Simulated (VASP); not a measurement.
Output of a VASP run:

File OSZICAR:
```
       N       E                     dE             d eps       ncg     rms          rms(c)
DAV:   1     0.721362924615E+03    0.72136E+03   -0.40152E+04   946   0.167E+03
DAV:   2    -0.364837210881E+02   -0.75785E+03   -0.74311E+03   970   0.493E+02
DAV:   3    -0.719461767071E+02   -0.35462E+02   -0.34691E+02  1145   0.958E+01
DAV:   4    -0.726515844698E+02   -0.70541E+00   -0.70330E+00  1116   0.125E+01
DAV:   5    -0.726636861947E+02   -0.12102E-01   -0.12095E-01  1233   0.171E+00    0.385E+01
DAV:   6    -0.697202814347E+02    0.29434E+01   -0.22656E+01  1075   0.275E+01    0.853E+00
DAV:   7    -0.692953851547E+02    0.42490E+00   -0.27525E+00  1061   0.936E+00    0.842E+00
DAV:   8    -0.691755567817E+02    0.11983E+00   -0.39878E-01  1052   0.349E+00    0.748E-01
DAV:   9    -0.691738535747E+02    0.17032E-02   -0.15611E-02  1182   0.623E-01    0.473E-01
DAV:  10    -0.691732093369E+02    0.64424E-03   -0.26872E-03  1068   0.334E-01    0.130E-01
DAV:  11    -0.691731816105E+02    0.27726E-04   -0.27163E-04  1094   0.945E-02    0.587E-02
DAV:  12    -0.691731831273E+02   -0.15168E-05   -0.13872E-05  1116   0.219E-02    0.121E-02
DAV:  13    -0.691731805538E+02    0.25735E-05   -0.22813E-06   646   0.981E-03    0.443E-03
DAV:  14    -0.691731804029E+02    0.15087E-06   -0.31375E-07   563   0.327E-03
   1 F= -.62980192E+02 E0= -.62980188E+02  d E =-.629802E+02
```

OUTCAR:
```
------------------------ aborting loop because EDIFF is reached ----------------------------------------
  FORCE on cell =-STRESS in cart. coord.  units (eV):
  Direction    XX          YY          ZZ          XY          YZ          ZX
  --------------------------------------------------------------------------------------
  Total        6.2286042      6.2286042      6.2286042     -0.0000000     -0.0000000     -0.0000000
  in kB      100.5750951    100.5750951    100.5750951     -0.0000000     -0.0000000     -0.0000000
  external PRESSURE =       0.5750951 kB  Pullay stress =     100.0000000 kB
  volume of cell :       99.22
      direct lattice vectors                 reciprocal lattice vectors
     4.629530555  0.000000000  0.000000000     0.216004623  0.000000000  0.000000000
     0.000000000  4.629530555  0.000000000     0.000000000  0.216004623  0.000000000
     0.000000000  0.000000000  4.629530555     0.000000000  0.000000000  0.216004623
 POSITION                                       TOTAL-FORCE (eV/Angst)
 -----------------------------------------------------------------------------------
      0.74156      1.57321      3.05633         0.009664     -0.009664      0.009664
      3.05633      0.74156      1.57321         0.009664      0.009664     -0.009664
      3.88797      3.88797      3.88797        -0.009664     -0.009664     -0.009664
      1.57321      3.05633      0.74156        -0.009664      0.009664      0.009664
      4.00747      2.93682      1.69271        -0.005530      0.005530     -0.005530
      1.69271      4.00747      2.93682        -0.005530     -0.005530      0.005530
      0.62206      0.62206      0.62206         0.005530      0.005530      0.005530
      2.93682      1.69271      4.00747         0.005530     -0.005530     -0.005530
 -----------------------------------------------------------------------------------
    total drift:                               -0.000000     -0.000000     -0.000000
  FREE ENERGIE OF THE ION-ELECTRON SYSTEM (eV)
  ---------------------------------------------------
  free  energy   TOTEN  =       -69.1731804029 eV

  energy  without entropy=      -69.1731733357  energy(sigma->0) =      -69.17317687
  enthalpy is  TOTEN    =       -62.9801917830 eV   P V=        6.1929886199

 reached required accuracy - stopping structural energy minimisation
```
(Selected blocks of OUTCAR.)

POSCAR:
```
RuSi
1
    4.6295305549     0.0000000000    -0.0000000000
   -0.0000000000     4.6295305549    -0.0000000000
   -0.0000000000    -0.0000000000     4.6295305549
Si Ru
4 4
Direct
  0.1601804313   0.3398195687   0.6601804313
  0.6601804313   0.1601804313   0.3398195687
  0.8398195687   0.8398195687   0.8398195687
  0.3398195687   0.6601804313   0.1601804313
  0.8656329928   0.6343670072   0.3656329928
  0.3656329928   0.8656329928   0.6343670072
  0.1343670072   0.1343670072   0.1343670072
  0.6343670072   0.3656329928   0.8656329928
```

### Question
Reconstruct the remaining input files.

### Answer
This is not unique; one that fits is the input of the run itself, PBEsol GGA, plane waves, VASP's PBE PAW potentials (set 64).

**KPOINTS**
```
Automatic mesh
0
Gamma
5 5 5
0 0 0
```

### INCAR
```
# general
SYSTEM   =  RuSi
PREC     =  Accurate
ENCUT    =  500
LREAL    =  .FALSE.
LASPH    =  .TRUE.

# electronic loop
EDIFF    =  1E-6
NELM     =  100
ALGO     =  Normal
LMAXMIX  =  4

# smearing
ISMEAR   =  0
SIGMA    =  0.05

# functional
GGA      =  PS

# ions
IBRION   =  2
NSW      =  40
ISIF     =  3
EDIFFG   =  -0.02
PSTRESS  =  100

# output
LWAVE    =  .FALSE.
LCHARG   =  .FALSE.
```

POTCAR, in this order: Si Ru_pv (PBE.64 set). Program: vasp_std.

The compound is RuSi in the B20 structure. It was relaxed first under an external pressure of 10 GPa.
